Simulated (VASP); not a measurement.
Calculation: PBE GGA, VASP's PBE PAW potentials (set 64) (plane waves; VASP).

VASP input:

### INCAR
```
# general
SYSTEM = Ca
PREC   = Accurate
ENCUT  = 480   # plane-wave cut-off (eV)
LREAL  = .False.   # projection in real space or not
LASPH  = .True.

# electronic loop
EDIFF  = 1E-7   # SCF stop (eV)
NELM   = 100   # most electronic steps
ALGO   = Normal   # blocked Davidson

# smearing
ISMEAR = 1   # Methfessel-Paxton
SIGMA  = 0.1   # width (eV)

# functional
GGA    = PE

# ions
ISIF   = 2   # forces and stress, cell fixed

# output
LWAVE  = .False.
LCHARG = .False.
```

**KPOINTS**
```
Regular mesh
0
Gamma
  10 10 10
```

POSCAR:
```
Ca
1
    0.0000000000     2.7350068351     2.7350068351
    2.7350068351     0.0000000000     2.7350068351
    2.7350068351     2.7350068351     0.0000000000
Ca
1
Direct
  0.0000000000   0.0000000000   0.0000000000
```

POTCAR, in this order: Ca_sv (PBE.64 set). Program: vasp_std.

Output

OSZICAR:
```
       N       E                     dE             d eps       ncg     rms          rms(c)
DAV:   1     0.622697779026E+02    0.62270E+02   -0.49676E+03   846   0.948E+02
DAV:   2    -0.666909839200E+00   -0.62937E+02   -0.62652E+02   898   0.229E+02
DAV:   3    -0.189729883974E+01   -0.12304E+01   -0.12251E+01  1242   0.339E+01
DAV:   4    -0.193989917458E+01   -0.42600E-01   -0.42598E-01  1291   0.514E+00
DAV:   5    -0.194065092647E+01   -0.75175E-03   -0.75153E-03  1344   0.452E-01    0.219E+00
DAV:   6    -0.193172629177E+01    0.89246E-02   -0.11935E-02  1093   0.138E+00    0.134E+00
DAV:   7    -0.192890024842E+01    0.28260E-02   -0.17046E-02  1034   0.181E+00    0.104E-01
DAV:   8    -0.192848196980E+01    0.41828E-03   -0.21507E-03  1023   0.495E-01    0.215E-02
DAV:   9    -0.192849487685E+01   -0.12907E-04   -0.11799E-04  1322   0.897E-02    0.462E-03
DAV:  10    -0.192849492596E+01   -0.49108E-07   -0.67553E-06  1168   0.288E-02    0.108E-03
DAV:  11    -0.192849416990E+01    0.75606E-06   -0.36611E-07  1344   0.678E-03    0.561E-04
DAV:  12    -0.192849408924E+01    0.80663E-07   -0.28529E-08   635   0.143E-03
   1 F= -.19284941E+01 E0= -.19284221E+01  d E =-.215831E-03
```

OUTCAR:
```
------------------------ aborting loop because EDIFF is reached ----------------------------------------
  FORCE on cell =-STRESS in cart. coord.  units (eV):
  Direction    XX          YY          ZZ          XY          YZ          ZX
  --------------------------------------------------------------------------------------
  Total        0.1503331      0.1503331      0.1503331      0.0000000     -0.0000000      0.0000000
  in kB        5.8865394      5.8865394      5.8865394      0.0000000     -0.0000000      0.0000000
  external PRESSURE =       5.8865394 kB  Pullay stress =       0.0000000 kB
  volume of cell :       40.92
      direct lattice vectors                 reciprocal lattice vectors
     0.000000000  2.735006835  2.735006835    -0.182814900  0.182814900  0.182814900
     2.735006835  0.000000000  2.735006835     0.182814900 -0.182814900  0.182814900
     2.735006835  2.735006835  0.000000000     0.182814900  0.182814900 -0.182814900
 POSITION                                       TOTAL-FORCE (eV/Angst)
 -----------------------------------------------------------------------------------
      0.00000      0.00000      0.00000         0.000000      0.000000      0.000000
 -----------------------------------------------------------------------------------
    total drift:                               -0.000000     -0.000000     -0.000000
  FREE ENERGIE OF THE ION-ELECTRON SYSTEM (eV)
  ---------------------------------------------------
  free  energy   TOTEN  =        -1.9284940892 eV

  energy  without entropy=       -1.9282782580  energy(sigma->0) =       -1.92842215
```
(Selected blocks of OUTCAR.)

### OUTCAR
```
 val. band max:        2.0980677027   @ k =  -0.3000   0.4000   0.1000

 cond. band min:       2.1715738137   @ k =  -0.3000   0.4000   0.2000


 Fermi energy:         2.1107364933

 k-point     1 :       0.0000    0.0000    0.0000
  band No.  band energies     occupation
      1     -39.8751      2.00000
      2     -20.7869      2.00000
      3     -20.7869      2.00000
      4     -20.7869      2.00000
      5      -1.9972      2.00000
      6       4.4559      0.00000
      7       4.4559      0.00000
      8       4.4559      0.00000
      9       5.5636      0.00000

 k-point     2 :       0.1000    0.0000    0.0000
  band No.  band energies     occupation
      1     -39.8736      2.00000
      2     -20.8019      2.00000
      3     -20.7889      2.00000
      4     -20.7889      2.00000
      5      -1.8221      2.00000
      6       4.2688      0.00000
      7       4.5204      0.00000
      8       4.5204      0.00000
      9       5.5087      0.00000

 k-point     3 :       0.2000    0.0000    0.0000
  band No.  band energies     occupation
      1     -39.8696      2.00000
      2     -20.8410      2.00000
      3     -20.7943      2.00000
      4     -20.7943      2.00000
      5      -1.3148      2.00000
      6       3.8037     -0.00000
      7       4.6114      0.00000
      8       4.6114      0.00000
      9       5.4843      0.00000

 k-point     4 :       0.3000    0.0000    0.0000
  band No.  band energies     occupation
      1     -39.8648      2.00000
      2     -20.8888      2.00000
      3     -20.8008      2.00000
      4     -20.8008      2.00000
      5      -0.5333      2.00000
      6       3.2017     -0.00000
      7       4.5345      0.00000
      8       4.5345      0.00000
      9       5.7323      0.00000

 k-point     5 :       0.4000    0.0000    0.0000
  band No.  band energies     occupation
      1     -39.8609      2.00000
      2     -20.9271      2.00000
      3     -20.8062      2.00000
...
```

The compound is Ca in the fcc structure. This cell was strained or had an atom moved on purpose.
